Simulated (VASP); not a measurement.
All values below come from PBE GGA, VASP's PBE PAW potentials (set 64) (plane waves; VASP 6.6.1).

A VASP calculation is set up with these files.

INCAR:
```
ALGO=Normal
DIPOL=0.5 0.5 0.5
EDIFF=1E-5
EDIFFG=-0.03
ENCUT=400
GGA=PE
IBRION=2
IDIPOL=3
ISIF=2
ISMEAR=1
LASPH=T
LCHARG=F
LDIPOL=T
LMAXMIX=4
LREAL=F
LWAVE=T
NELM=100
NELMIN=4
NSW=50
PREC=Normal
SIGMA=0.1
SYSTEM=Ge(110) slab
```

**POSCAR**
```
Ge(110) slab
1.0
  5.7567668567   0.0000000000   0.0000000000
  0.0000000000   4.0706487112   0.0000000000
  0.0000000000   0.0000000000  31.5444380062
Ge
16
Cart
  0.7195958571   0.0000000000  22.8958678936
  2.1587875713   2.0353243556  22.8958678936
  3.5979792854   2.0353243556  20.8605261201
  5.0371709996   0.0000000000  20.8605261201
  0.7195958571   0.0000000000  18.8252158911
  2.1587875713   2.0353243556  18.8252158911
  3.5979792854   2.0353243556  16.7898741176
  5.0371709996   0.0000000000  16.7898741176
  0.7195958571   0.0000000000  14.7545638886
  2.1587875713   2.0353243556  14.7545638886
  3.5979792854   2.0353243556  12.7192221151
  5.0371709996   0.0000000000  12.7192221151
  0.7195958571   0.0000000000  10.6839118861
  2.1587875713   2.0353243556  10.6839118861
  3.5979792854   2.0353243556   8.6485701126
  5.0371709996   0.0000000000   8.6485701126
```

### KPOINTS
```
Automatic mesh
0
Gamma
5 7 1
0 0 0
```

POTCAR, in this order: Ge_d (PBE.64 set). Program: vasp_std.

### Question
Predict the energy per atom (σ→0), band gap (on the k-mesh).

### Answer

The energy per atom (σ→0) is -4.286 eV/atom. The band gap (on the k-mesh) is none (metal, semimetal or under 0.01 eV).

**OSZICAR**
```
...
DAV:   4    -0.685808161814E+02   -0.19898E-05   -0.21549E-05  2260   0.406E-02
   5 F= -.68580816E+02 E0= -.68575156E+02  d E =-.132473E-01
       N       E                     dE             d eps       ncg     rms          rms(c)
DAV:   1    -0.685813204276E+02   -0.50624E-03   -0.52489E-01  3720   0.244E+00    0.524E-02
DAV:   2    -0.685822316772E+02   -0.91125E-03   -0.93127E-03  4296   0.491E-01    0.254E-02
DAV:   3    -0.685822840474E+02   -0.52370E-04   -0.66746E-04  3920   0.294E-01    0.140E-02
DAV:   4    -0.685822892304E+02   -0.51830E-05   -0.90763E-05  3194   0.169E-01
   6 F= -.68582289E+02 E0= -.68576614E+02  d E =-.147305E-02
```

The cell is a thin slab with vacuum, built from Ge (diamond): (110) face, unreconstructed (1×1). The relaxation started from bulk positions and kept their symmetry, so the two atoms of each surface layer stayed at equal height. A buckled surface, which can lie lower in energy and change the gap, was not tried.
